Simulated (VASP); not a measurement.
Computed with PBE GGA, VASP's PBE PAW potentials (set 64) (plane waves; VASP).

VASP ran on this input.

POSCAR:
```
MnAs
1.0
  1.8231376028  -3.1577664851   0.0000000000
  1.8231376028   3.1577664851   0.0000000000
  0.0000000000   0.0000000000   5.4965676819
Mn As
2 2
Cart
  0.0000000000   0.0000000000   2.7482838410
  0.0000000000   0.0000000000   0.0000000000
  1.8231376028   1.0525909335   1.3741419205
  1.8231376028  -1.0525909335   4.1224257614
```

**INCAR**
```
# general
SYSTEM   =  MnAs
PREC     =  Accurate
ENCUT    =  500
LREAL    =  .False.
LASPH    =  .True.

# electronic loop
EDIFF    =  1E-6
NELM     =  100
ALGO     =  Normal
LMAXMIX  =  4

# smearing
ISMEAR   =  1
SIGMA    =  0.1

# functional
GGA      =  PE

# spin
ISPIN    =  2
MAGMOM   =  2*2.9 2*-0.1

# ions
IBRION   =  2
NSW      =  40
ISIF     =  3
EDIFFG   =  -0.02

# output
LWAVE    =  .False.
LCHARG   =  .False.
LORBIT   =  10
```

**KPOINTS**
```
Automatic mesh
0
G
10 10 6
```

POTCAR, in this order: Mn_pv As (PBE.64 set). Program: vasp_std.

The run wrote:

### OUTCAR
```
 ion  position               nearest neighbor table
   1  0.000  0.000  0.500-   3 2.51   4 2.51   4 2.51   3 2.51   4 2.51   3 2.51   2 2.75   2 2.75
  LATTYP: Found a hexagonal cell.
 ALAT       =     3.6462747967
 C/A-ratio  =     1.5074474603
 Subroutine PRICEL returns:
 Original cell was already a primitive cell.
 Subroutine GETGRP returns: Found 24 space group operations
The static configuration has the point symmetry D_3d.
 The point group associated with its full space group is D_6h.
The dynamic configuration has the point symmetry D_3d.
The overall configuration has the point symmetry D_3d.
 Subroutine INISYM returns: Found 24 space group operations
 Subroutine IBZKPT returns following result:
 Found     56 irreducible k-points:

 Following reciprocal coordinates:
            Coordinates               Weight
  0.000000  0.000000  0.000000      1.000000
  0.100000  0.000000  0.000000      6.000000
  0.200000  0.000000  0.000000      6.000000
  0.300000 -0.000000  0.000000      6.000000
  0.400000  0.000000  0.000000      6.000000
  0.500000  0.000000  0.000000      3.000000
  0.100000  0.100000  0.000000      6.000000
  0.200000  0.100000  0.000000     12.000000
  0.300000  0.100000  0.000000     12.000000
  0.400000  0.100000  0.000000     12.000000
  0.200000  0.200000  0.000000      6.000000
  0.300000  0.200000  0.000000     12.000000
  0.400000  0.200000  0.000000      6.000000
  0.300000  0.300000  0.000000      6.000000
  0.000000  0.000000  0.166667      2.000000
  0.100000  0.000000  0.166667     12.000000
  0.200000  0.000000  0.166667     12.000000
  0.300000 -0.000000  0.166667     12.000000
  0.400000  0.000000  0.166667     12.000000
  0.500000  0.000000  0.166667      6.000000
  0.100000  0.100000  0.166667     12.000000
  0.200000  0.100000  0.166667     24.000000
  0.300000  0.100000  0.166667     24.000000
  0.400000  0.100000  0.166667     24.000000
  0.200000  0.200000  0.166667     12.000000
  0.300000  0.200000  0.166667     24.000000
  0.400000  0.200000  0.166667     12.000000
  0.300000  0.300000  0.166667     12.000000
  0.000000  0.000000  0.333333      2.000000
  0.100000  0.000000  0.333333     12.000000
  0.200000  0.000000  0.333333     12.000000
  0.300000 -0.000000  0.333333     12.000000
  0.400000  0.000000  0.333333     12.000000
  0.500000  0.000000  0.333333      6.000000
  0.100000  0.100000  0.333333     12.000000
  0.200000  0.100000  0.333333     24.000000
  0.300000  0.100000  0.333333     24.000000
  0.400000  0.100000  0.333333     24.000000
  0.200000  0.200000  0.333333     12.000000
  0.300000  0.200000  0.333333     24.000000
   k-points           NKPTS =     56   k-points in BZ     NKDIM =     56   number of bands    NBANDS=     25
   number of dos      NEDOS =    301   number of ions     NIONS =      4
   total plane-waves  NPLWV =  31360
   dimension x,y,z NGX =    28 NGY =   28 NGZ =   40
   dimension x,y,z NGXF=    56 NGYF=   56 NGZF=   80
   ions per type =               2   2
   PREC   = accura    normal or accurate (medium, high low for compatibility)
   ISTART =      0    job   : 0-new  1-cont  2-samecut
   ICHARG =      2    charge: 1-file 2-atom 10-const
   ISPIN  =      2    spin polarized calculation?
   LNONCOLLINEAR =      F non collinear calculations
   LSORBIT =      F    spin-orbit coupling
   INIWAV =      1    electr: 0-lowe 1-rand  2-diag
   ENCUT  =  500.0 eV  36.75 Ry    6.06 a.u.   6.65  6.65 10.02*2*pi/ulx,y,z
   NELM   =    100;   NELMIN=  2; NELMDL= -5     # of ELM steps
   EDIFF  = 0.1E-05   stopping-criterion for ELM
   LREAL  =      F    real-space projection
...
```

### OSZICAR
```
       N       E                     dE             d eps       ncg     rms          rms(c)
DAV:   1     0.340867989016E+03    0.34087E+03   -0.19341E+04  5888   0.151E+03
DAV:   2    -0.105978534461E+02   -0.35147E+03   -0.33961E+03  5670   0.430E+02
DAV:   3    -0.305187845772E+02   -0.19921E+02   -0.19339E+02  6694   0.108E+02
DAV:   4    -0.309554781713E+02   -0.43669E+00   -0.43351E+00  6069   0.152E+01
DAV:   5    -0.309613719098E+02   -0.58937E-02   -0.58921E-02  6543   0.206E+00    0.179E+01
DAV:   6    -0.321109900256E+02   -0.11496E+01   -0.42138E+01  5865   0.661E+01    0.213E+01
DAV:   7    -0.281851274439E+02    0.39259E+01   -0.16953E+01  5730   0.459E+01    0.527E+00
DAV:   8    -0.282811790921E+02   -0.96052E-01   -0.10953E+00  5778   0.559E+00    0.298E+00
DAV:   9    -0.282711199192E+02    0.10059E-01   -0.17828E-01  5955   0.358E+00    0.110E+00
DAV:  10    -0.282725928484E+02   -0.14729E-02   -0.18948E-02  5921   0.957E-01    0.592E-01
DAV:  11    -0.282729969961E+02   -0.40415E-03   -0.43567E-03  6143   0.574E-01    0.186E-01
DAV:  12    -0.282730779244E+02   -0.80928E-04   -0.54009E-04  6910   0.192E-01    0.526E-02
DAV:  13    -0.282730703468E+02    0.75776E-05   -0.74475E-05  6181   0.582E-02    0.251E-02
DAV:  14    -0.282730694035E+02    0.94332E-06   -0.16601E-05  6131   0.346E-02    0.749E-03
DAV:  15    -0.282730684528E+02    0.95065E-06   -0.13404E-06  3616   0.827E-03
   1 F= -.28273068E+02 E0= -.28273138E+02  d E =-.282731E+02  mag=     5.5818
```

File OUTCAR:
```
------------------------ aborting loop because EDIFF is reached ----------------------------------------
  FORCE on cell =-STRESS in cart. coord.  units (eV):
  Direction    XX          YY          ZZ          XY          YZ          ZX
  --------------------------------------------------------------------------------------
  Total        0.0763852      0.0763852      0.0603500      0.0000000      0.0000000      0.0000000
  in kB        1.9337443      1.9337437      1.5278001      0.0000000      0.0000000      0.0000000
  external PRESSURE =       1.7984293 kB  Pullay stress =       0.0000000 kB
  volume of cell :       63.29
      direct lattice vectors                 reciprocal lattice vectors
     1.823137603 -3.157766485  0.000000000     0.274252475 -0.158339764  0.000000000
     1.823137603  3.157766485  0.000000000     0.274252475  0.158339764  0.000000000
     0.000000000  0.000000000  5.496567682     0.000000000  0.000000000  0.181931718
 POSITION                                       TOTAL-FORCE (eV/Angst)
 -----------------------------------------------------------------------------------
      0.00000      0.00000      2.74828         0.000000      0.000000      0.000000
      0.00000      0.00000      0.00000         0.000000      0.000000      0.000000
      1.82314      1.05259      1.37414        -0.000000      0.000000     -0.000000
      1.82314     -1.05259      4.12243        -0.000000      0.000000     -0.000000
 -----------------------------------------------------------------------------------
    total drift:                                0.000000      0.000000      0.000000
  FREE ENERGIE OF THE ION-ELECTRON SYSTEM (eV)
  ---------------------------------------------------
  free  energy   TOTEN  =       -28.2730684528 eV

  energy  without entropy=      -28.2732775466  energy(sigma->0) =      -28.27313815

 total charge

# of ion       s       p       d       tot
------------------------------------------
    1        0.293   6.270   5.122  11.685
    2        0.293   6.270   5.122  11.685
    3        1.214   1.539   0.063   2.816
    4        1.214   1.539   0.063   2.816
--------------------------------------------------
tot          3.014  15.618  10.370  29.003

 magnetization (x)

# of ion       s       p       d       tot
------------------------------------------
    1        0.030   0.024   2.809   2.864
    2        0.030   0.024   2.809   2.864
    3       -0.001  -0.124   0.007  -0.118
    4       -0.001  -0.124   0.007  -0.118
--------------------------------------------------
tot          0.059  -0.200   5.632   5.492

 reached required accuracy - stopping structural energy minimisation
```
(Selected blocks of OUTCAR.)

The compound is MnAs in the NiAs type structure. It was relaxed first, which changed the volume by -7 %.
